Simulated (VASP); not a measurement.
Here is a VASP 6.6.1 calculation.

File INCAR:

```
ALGO = Fast
DIPOL = 0.5 0.5 0.617
EDIFF = 1E-6
ENCUT = 520
GGA = PS
IDIPOL = 3
ISIF = 2
ISMEAR = 0
IVDW = 13
LASPH = T
LCHARG = T
LDIPOL = T
LELF = T
LREAL = F
LVACPOTAV = T
LVHAR = T
LWAVE = F
NBANDS = 26
NELM = 100
PREC = Accurate
SIGMA = 0.04
```

KPOINTS

```
k-points
0
Gamma
  12 12 1
```

File POSCAR:

```
Hf2CO2
1.0
    3.2366367236      0.0000000000      0.0000000000
   -1.6183183618      2.8030096255      0.0000000000
    0.0000000000      0.0000000000     25.9800000000
O Hf C
2 2 1
Direct
    0.3333333333      0.6666666667      0.5289669966
    0.6666666667      0.3333333333      0.7053310227
    0.6666666667      0.3333333333      0.5644165287
    0.3333333333      0.6666666667      0.6695752597
    0.0000000000      0.0000000000      0.6169875989
```

Potentials or basis: VASP PAW PBE potentials, release 64 (O, Hf_pv, C).

The run is started by

```console
$ cat potpaw_PBE.64/O/POTCAR potpaw_PBE.64/Hf_pv/POTCAR potpaw_PBE.64/C/POTCAR > POTCAR
$ mpirun -np 1 vasp_std > vasp.out
```

Task: Estimate the band gap on the k mesh.

Result: 0.96 eV, indirect (least direct gap 2.11 eV).

Task: What does it give for the dispersion energy per atom?

Result: -0.080 eV.

Task: What does it give for the ionisation potential of the upper face?

Result: 5.44 eV.

Task: Predict the largest force.

Result: 0.176 eV/Å.

Forces on the atoms (eV/Å):
```
O    0.000  0.000  0.058
O    0.000  0.000 -0.176
Hf   0.000  0.000 -0.009
Hf   0.000  0.000  0.112
C    0.000  0.000  0.015
```

Caveat: the PAW data sets were made with another functional, which shifts forces and pressure a little; spin-orbit coupling is left out, which moves the levels of the heavy elements.

Time and hardware: the PBEsol+D4 single point behind this (5 atoms in its input) took 1.9 min on one MPI rank of Intel Xeon 6975P-C (Granite Rapids). The host was shared with other jobs.
